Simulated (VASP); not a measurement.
OSZICAR of a VASP run on Au:

OSZICAR:
```
       N       E                     dE             d eps       ncg     rms           ort
SDA:   1    -0.252210069837E+00   -0.25221E+00    0.00000E+00    10   0.142E-01   0.000E+00
CGA:   2    -0.255538736935E+00   -0.33287E-02   -0.33304E-02    10   0.503E-02  -0.675E-04
CGA:   3    -0.257108487679E+00   -0.15698E-02   -0.16207E-02    10   0.438E-03  -0.138E-03
CGA:   4    -0.257296937842E+00   -0.18845E-03   -0.18836E-03    10   0.114E-03   0.673E-06
CGA:   5    -0.257354824049E+00   -0.57886E-04   -0.58062E-04    10   0.258E-04  -0.680E-06
CGA:   6    -0.257365468204E+00   -0.10644E-04   -0.10737E-04    10   0.355E-05  -0.605E-06
CGA:   7    -0.257366513782E+00   -0.10456E-05   -0.10342E-05    10   0.527E-06   0.615E-06
SDA:   8    -0.257366756116E+00   -0.24233E-06   -0.28465E-06    10   0.336E-06  -0.239E-06
   1 F= -.25736676E+00 E0= -.25736676E+00  d E =-.105800E-16  mag=     1.0000
```

**Question.** Which electronic solver shows in the log?

**Answer.** It is all-band conjugate gradients (CGA; ALGO = All or Conjugate), with steepest-descent steps (SDA) at the start and the end. The INCAR had ALGO = All.

**Question.** How was spin treated?

**Answer.** Collinear spin (ISPIN = 2): the summary line carries one mag value, 1.00 μB in the cell.

**Question.** Can the final energy be trusted as converged?

**Answer.** The calculation finished and met its thresholds. It stopped with EDIFF = 1E-6, NELM = 200 (TPSS meta-GGA, plane waves, VASP's PBE PAW potentials (set 64)). The atom is in the expected 5d¹⁰6s¹ doublet state.

The cell is a free atom in a box. The total moment is imposed (NUPDOWN = 1) and is that of gold's ground state, with one unpaired s electron.
